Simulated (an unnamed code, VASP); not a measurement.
# Pt (Pt wire of staggered 4-rings) in two plane-wave programs, part 2 of 2

One calculation is typed for both programs; each brings its own data sets. How far apart do they land? The structure shown is the end of the unnamed-code relaxation below.

VASP 6.6.1 and the unnamed code.

So far: Starting point; the unnamed code: relaxation, PBE.

**3. VASP: single point, PBE**

Level of this step: PBE, spin-polarised from a ferromagnetic start; plane waves and PAW (Pt) (VASP).

The same cell, functional, mesh and smearing now go to VASP, with its own data sets.

Lines of VASP's logs that name or quote its potential files are left out.

INCAR reads:

```
SYSTEM = Pt
PREC = Accurate
ENCUT = 500
EDIFF = 1E-06
NELM = 200
ISMEAR = -1
SIGMA = 0.05
LREAL = .FALSE.
ALGO = Normal
GGA = PE
NBANDS = 56
ISPIN = 2
MAGMOM = 0.56 0.56 0.56 0.56 0.56 0.56 0.56 0.56
LASPH = .TRUE.
LMAXMIX = 4
LORBIT = 11
LWAVE = .FALSE.
LCHARG = .FALSE.
ISIF = 2
GGA_COMPAT = .FALSE.
KPAR = 2
```

POSCAR reads:

```
Pt
1.0
   10.6910000000      0.0000000000      0.0000000000
    0.0000000000     10.6910000000      0.0000000000
    0.0000000000      0.0000000000      4.5193649496
Pt
8
Direct
    0.3258190466      0.4999812928      0.0000000000
    0.4999812928      0.6741435391      0.0000000000
    0.4999812928      0.3258190466      0.0000000000
    0.6741435391      0.4999812928      0.0000000000
    0.3767428076      0.6232197780      0.5000000000
    0.3767428076      0.3767428076      0.5000000000
    0.6232197780      0.6232197780      0.5000000000
    0.6232197780      0.3767428076      0.5000000000
```

KPOINTS reads:

```
Automatic mesh
0
Gamma
1 1 18
0 0 0
```

PAW data sets: Pt (PBE family, release 64).

On the command line:

```
$ mpirun -np 2 vasp_std
```

Numbers of over 12 decimals in the logs are rounded to 6 here.

Output:

```text
[banner, memory and clock lines left out]
running    2 mpi-ranks, on    1 nodes
 distrk:  each k-point on    1 cores,    2 groups
 distr:  one band on    1 cores,    1 groups

 POSCAR found type information on POSCAR Pt
 POSCAR found :  1 types and       8 ions
 LDA part: xc-table for (Slater+PW92), standard interpolation
 POSCAR, INCAR and KPOINTS ok, starting setup
 FFT: planning ... GRIDC
 FFT: planning ... GRID_SOFT
 FFT: planning ... GRID
 WAVECAR not read
 entering main loop
       N       E                     dE             d eps       ncg     rms          rms(c)
DAV:   1     0.493354212613E+03    0.49335E+03   -0.30176E+04  2248   0.110E+03
DAV:   2     0.386152288846E+00   -0.49297E+03   -0.44138E+03  2832   0.213E+02
DAV:   3    -0.396131283525E+02   -0.39999E+02   -0.37038E+02  2704   0.600E+01
DAV:   4    -0.404813811397E+02   -0.86825E+00   -0.85602E+00  2664   0.898E+00
DAV:   5    -0.405061919484E+02   -0.24811E-01   -0.24797E-01  2664   0.148E+00    0.256E+01
DAV:   6    -0.382976712821E+02    0.22085E+01   -0.62575E+00  2408   0.104E+01    0.145E+01
DAV:   7    -0.382825419635E+02    0.15129E-01   -0.95746E-01  2312   0.332E+00    0.491E+00
DAV:   8    -0.382928677696E+02   -0.10326E-01   -0.35840E-01  2344   0.322E+00    0.268E+00
DAV:   9    -0.382528587867E+02    0.40009E-01   -0.27562E-01  2272   0.336E+00    0.113E+00
DAV:  10    -0.382534368963E+02   -0.57811E-03   -0.27294E-02  2352   0.116E+00    0.336E-01
DAV:  11    -0.382667796445E+02   -0.13343E-01   -0.23944E-03  2320   0.190E-01    0.210E-01
DAV:  12    -0.382827268812E+02   -0.15947E-01   -0.28152E-03  2360   0.182E-01    0.104E-01
DAV:  13    -0.382888586402E+02   -0.61318E-02   -0.19703E-03  2432   0.135E-01    0.318E-02
DAV:  14    -0.382892082224E+02   -0.34958E-03   -0.17767E-04  2360   0.529E-02    0.195E-02
DAV:  15    -0.382894196630E+02   -0.21144E-03   -0.79904E-05  2264   0.377E-02    0.106E-02
DAV:  16    -0.382894726770E+02   -0.53014E-04   -0.78303E-06  2272   0.115E-02    0.743E-03
DAV:  17    -0.382896134355E+02   -0.14076E-03   -0.21663E-05  2160   0.176E-02    0.532E-03
DAV:  18    -0.382896737618E+02   -0.60326E-04   -0.99632E-06  2024   0.946E-03    0.449E-03
DAV:  19    -0.382896885380E+02   -0.14776E-04   -0.24028E-06  1816   0.497E-03    0.157E-03
DAV:  20    -0.382896943427E+02   -0.58048E-05   -0.73527E-07  1576   0.226E-03    0.946E-04
DAV:  21    -0.382896971113E+02   -0.27686E-05   -0.27217E-07  1480   0.132E-03    0.448E-04
DAV:  22    -0.382896980933E+02   -0.98196E-06   -0.12450E-07  1496   0.890E-04
   1 F= -.38289698E+02 E0= -.38247961E+02  d E =-.834752E-01  mag=     5.2680
```

OUTCAR, selected parts (step 3):

```text
ion  position               nearest neighbor table
   1  0.326  0.500  0.000-   3 2.63   2 2.63   5 2.67   6 2.67   5 2.67   6 2.67
   2  0.500  0.674  0.000-   1 2.63   4 2.63   5 2.67   7 2.67   5 2.67   7 2.67
   3  0.500  0.326  0.000-   1 2.63   4 2.63   6 2.67   8 2.67   6 2.67   8 2.67
   4  0.674  0.500  0.000-   3 2.63   2 2.63   7 2.67   8 2.67   7 2.67   8 2.67
   5  0.377  0.623  0.500-   6 2.64   7 2.64   1 2.67   1 2.67   2 2.67   2 2.67
   6  0.377  0.377  0.500-   5 2.64   8 2.64   1 2.67   3 2.67   1 2.67   3 2.67
   7  0.623  0.623  0.500-   5 2.64   8 2.64   2 2.67   4 2.67   2 2.67   4 2.67
   8  0.623  0.377  0.500-   6 2.64   7 2.64   3 2.67   3 2.67   4 2.67   4 2.67

  LATTYP: Found a simple tetragonal cell.
 ALAT       =    10.6910000000
 C/A-ratio  =     0.4227261201

 Subroutine GETGRP returns: Found 16 space group operations
 (whereof  4 operations were pure point group operations)

The static configuration has the point symmetry C_2v.
 The point group associated with its full space group is D_4h.

 Found     10 irreducible k-points:

   k-points           NKPTS =     10   k-points in BZ     NKDIM =     10   number of bands    NBANDS=     56

   dimension x,y,z NGX =    80 NGY =   80 NGZ =   36
   dimension x,y,z NGXF=   160 NGYF=  160 NGZF=   72

   ENCUT  =  500.0 eV  36.75 Ry    6.06 a.u.  19.49 19.49  8.24*2*pi/ulx,y,z

   NELECT =      80.0000    total number of electrons

 k-points in reciprocal lattice and weights: Automatic mesh
   0.00000000  0.00000000  0.00000000       0.056
   0.00000000  0.00000000  0.05555556       0.111
   0.00000000  0.00000000  0.11111111       0.111
   0.00000000  0.00000000  0.16666667       0.111
   0.00000000  0.00000000  0.22222222       0.111
   0.00000000  0.00000000  0.27777778       0.111
   0.00000000  0.00000000  0.33333333       0.111
   0.00000000  0.00000000  0.38888889       0.111
   0.00000000  0.00000000  0.44444444       0.111
   0.00000000  0.00000000  0.50000000       0.056

 average (electrostatic) potential at core
       1 -75.0282       2 -75.0282       3 -75.0282       4 -75.0282       5 -75.0235
       6 -75.0235       7 -75.0235       8 -75.0235

 E-fermi :  -1.5650

 spin component 1
 k-point     1 :       0.0000    0.0000    0.0000
  band No.  band energies     occupation
    ...
     38      -2.3142      1.00000
     39      -2.3142      1.00000
     40      -2.3112      1.00000
     41      -2.3112      1.00000
     42      -1.6865      0.91900
     43      -0.7808      0.00000
     44      -0.7288      0.00000
     45      -0.6143      0.00000
     46       0.4175      0.00000
     47       1.5674      0.00000
    ...

 k-point     2 :       0.0000    0.0000    0.0556
  band No.  band energies     occupation
    ...
     38      -2.2605      1.00000
     39      -2.2605      1.00000
     40      -2.2331      1.00000
     41      -2.2331      1.00000
     42      -1.6934      0.92876
     43      -0.7743      0.00000
     44      -0.7224      0.00000
     45      -0.6665      0.00000
     46       0.4473      0.00000
     47       1.3097      0.00000
    ...

 k-point     3 :       0.0000    0.0000    0.1111
  band No.  band energies     occupation
    ...
     38      -2.1551      0.99999
     39      -2.1551      0.99999
     40      -2.1018      0.99998
     41      -2.1018      0.99998
     42      -1.7140      0.95164
     43      -0.8172      0.00000
     44      -0.7507      0.00000
     45      -0.6988      0.00000
     46       0.5384      0.00000
     47       0.7017      0.00000
    ...

 k-point     4 :       0.0000    0.0000    0.1667
  band No.  band energies     occupation
    ...
     38      -2.0549      0.99994
     39      -2.0549      0.99994
     40      -1.9720      0.99971
     41      -1.9720      0.99971
     42      -1.7474      0.97458
     43      -1.0500      0.00003
     44      -0.6962      0.00000
     45      -0.6444      0.00000
     46      -0.0346      0.00000
     47       0.6940      0.00000
    ...

 k-point     5 :       0.0000    0.0000    0.2222
  band No.  band energies     occupation
    ...
     38      -1.9750      0.99973
     39      -1.9750      0.99973
     40      -1.8604      0.99729
     41      -1.8604      0.99729
     42      -1.7921      0.98945
     43      -1.3403      0.01103
     44      -0.7822      0.00000
     45      -0.5827      0.00000
     46      -0.5314      0.00000
     47       0.9142      0.00000
    ...

 k-point     6 :       0.0000    0.0000    0.2778
  band No.  band energies     occupation
    ...
     39      -1.9141      0.99907
     40      -1.8462      0.99640
     41      -1.7755      0.98535
     42      -1.7755      0.98535
     43      -1.6543      0.85637
     44      -1.4768      0.14617
     45      -0.3684      0.00000
     46      -0.3186      0.00000
     47       1.1942      0.00000
     48       1.6715      0.00000
    ...

  Total       -0.0378925     -0.0378925     -0.1875281     -0.0000000      0.0000000      0.0000000
  in kB       -0.1175304     -0.1175304     -0.5816514     -0.0000000      0.0000000      0.0000000
  external PRESSURE =      -0.2722374 kB  Pullay stress =       0.0000000 kB

  energy-cutoff  :      500.00
  volume of cell :      516.55
      direct lattice vectors                 reciprocal lattice vectors
    10.691000000  0.000000000  0.000000000     0.093536620  0.000000000  0.000000000
     0.000000000 10.691000000  0.000000000     0.000000000  0.093536620  0.000000000
     0.000000000  0.000000000  4.519364950     0.000000000  0.000000000  0.221270026

 POSITION                                       TOTAL-FORCE (eV/Angst)
 -----------------------------------------------------------------------------------
      3.48333      5.34530      0.00000         0.018134      0.000000     -0.000000
      5.34530      7.20727      0.00000        -0.000000     -0.018134     -0.000000
      5.34530      3.48333      0.00000        -0.000000      0.018134      0.000000
      7.20727      5.34530      0.00000        -0.018134      0.000000      0.000000
      4.02776      6.66284      2.25968         0.012195     -0.012195     -0.000000
      4.02776      4.02776      2.25968         0.012195      0.012195      0.000000
      6.66284      6.66284      2.25968        -0.012195     -0.012195      0.000000
      6.66284      4.02776      2.25968        -0.012195      0.012195      0.000000
 -----------------------------------------------------------------------------------
    total drift:                               -0.000002      0.000001      0.000000

  FREE ENERGIE OF THE ION-ELECTRON SYSTEM (eV)
  ---------------------------------------------------
  free  energy   TOTEN  =       -38.2896980933 eV

  energy  without entropy=      -38.2062229257  energy(sigma->0) =      -38.24796051

 total charge
# of ion       s       p       d       tot
------------------------------------------
    1        0.671   0.399   8.054   9.123
    2        0.671   0.399   8.054   9.123
    3        0.671   0.399   8.054   9.123
    4        0.671   0.399   8.054   9.123
    5        0.670   0.398   8.054   9.122
    6        0.670   0.398   8.054   9.122
    7        0.670   0.398   8.054   9.122
    8        0.670   0.398   8.054   9.122
--------------------------------------------------
tot          5.366   3.186  64.431  72.983

 magnetization (x)
# of ion       s       p       d       tot
------------------------------------------
    1        0.023   0.009   0.568   0.600
    2        0.023   0.009   0.568   0.600
    3        0.023   0.009   0.568   0.600
    4        0.023   0.009   0.568   0.600
    5        0.023   0.009   0.568   0.600
    6        0.023   0.009   0.568   0.600
    7        0.023   0.009   0.568   0.600
    8        0.023   0.009   0.568   0.600
--------------------------------------------------
tot          0.183   0.072   4.546   4.801

[... 6 further parts left out ...]
```

**4. Comparison**

Known differences besides the potentials themselves: VASP starts from the moments at which the unnamed code ended; the data sets hold 144 valence electrons in the unnamed code (on its default PAW (the set named soft_2) files) and 80 in VASP; the cutoff is 420 eV in the unnamed code and 500 eV in VASP; the unnamed code's pressure holds a Pulay correction, VASP's none; site moments are counted in spheres of each program's own size. Total energies have different zeros and are not compared.

Both answers:

| quantity | unnamed code | VASP | difference |
| --- | --- | --- | --- |
| pressure (GPa) | 0.07 | -0.03 | +0.09 |
| total moment (μB) | 5.26 | 5.27 | -0.01 |
| moment on Pt1 (μB) | 0.56 | 0.60 | -0.04 |
| moment on Pt2 (μB) | 0.56 | 0.60 | -0.04 |
| moment on Pt3 (μB) | 0.56 | 0.60 | -0.04 |
| moment on Pt4 (μB) | 0.56 | 0.60 | -0.04 |
| moment on Pt5 (μB) | 0.56 | 0.60 | -0.04 |
| moment on Pt6 (μB) | 0.56 | 0.60 | -0.04 |
| moment on Pt7 (μB) | 0.56 | 0.60 | -0.04 |
| moment on Pt8 (μB) | 0.56 | 0.60 | -0.04 |

The largest component of a force difference here is 25 meV/Å.

**5. What the set-up changes**

Further runs change the set-up of one program: the unnamed code's method, potentials or start, or VASP's data sets, cutoff or form of LDA. The table gives the unnamed code less VASP for each quantity, since a change that brings one quantity closer may part another.

| run | r.m.s. force difference (meV/Å) | pressure (GPa) | total moment (μB) |
| --- | --- | --- | --- |
| as above | 14 | 0.093 | -0.011 |
| VASP with the data sets Pt_sv_GW | 8.9 | 0.77 | -0.020 |

**6. Outcome**

```
r.m.s. force difference (single point, PBE) : 14 meV/Å
```

In words: The r.m.s. force difference is 14 meV/Å (single point, PBE), beyond the 12 meV/Å picked in this series as the mark of a large difference. The data sets hold unlike numbers of valence electrons (144 in the unnamed code and 80 in VASP), so part of the differences may come from the potentials. Single point, PBE, VASP with the data sets Pt_sv_GW: r.m.s. force difference goes from 14 to 8.9 meV/Å; the difference in pressure goes from 0.093 to 0.77 GPa; the difference in total moment goes from -0.011 to -0.020 μB. Such differences can come from data sets, numerical settings and the points named under the comparisons, not from the functional's error against experiment.

[Lines on the potential files, build, host, timing and source positions are cut from VASP's logs without a mark.]

[Logs are printed without paths, hosts, clocks, repeated set-up lines and the standing remarks that a program may print on its own settings, such as how far it seeks lower states.]

[Hosts, paths, dates, database ids (printed as entryN), source tags and the programs' standing remarks are cut or masked in the printed files.]

[VASP runs that did not converge can be left out without a line of their own.]
